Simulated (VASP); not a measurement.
A cell of Si (diamond) near equilibrium:

```yaml
crystal:
  lattice:
    - [0.00000, 2.73421, 2.73421]
    - [2.73421, 0.00000, 2.73421]
    - [2.73421, 2.73421, 0.00000]
  atoms:
    - { symbol: Si, position: [0.00000, 0.00000, 0.00000] }
    - { symbol: Si, position: [0.25000, 0.25000, 0.25000] }
```

Calculation: PBE GGA, VASP's PBE PAW potentials (set 64) (plane waves; VASP 6.6.1).

```json
[
 {"run": "as it is", "ΔE (meV/atom)": "0.0", "σxx": "0.01", "σyy": "0.01", "σzz": "0.01", "largest shear component, with its sign (GPa)": "0.00", "largest force (eV/Å)": "0.000", "gap (eV)": "0.65"},
 {"run": "after one change", "ΔE (meV/atom)": "18.3", "σxx": "-0.02", "σyy": "0.32", "σzz": "0.32", "largest shear component, with its sign (GPa)": "2.65", "largest force (eV/Å)": "0.975", "gap (eV)": "0.21"}
]
```
Stress is in GPa, positive when the cell is compressed; gaps are those on the k-mesh, and 0.00 means metallic.

Question: Which change was made?
(A) atom 1 (Si) moved by 0.050 Å along x
(B) atom 2 (Si) moved by -0.075 Å along x
(C) uniaxial strain of +2.0 % along z
(D) isotropic strain of +0.5 %

Answer: B, atom 2 (Si) moved by -0.075 Å along x

The compound is Si in the diamond structure.
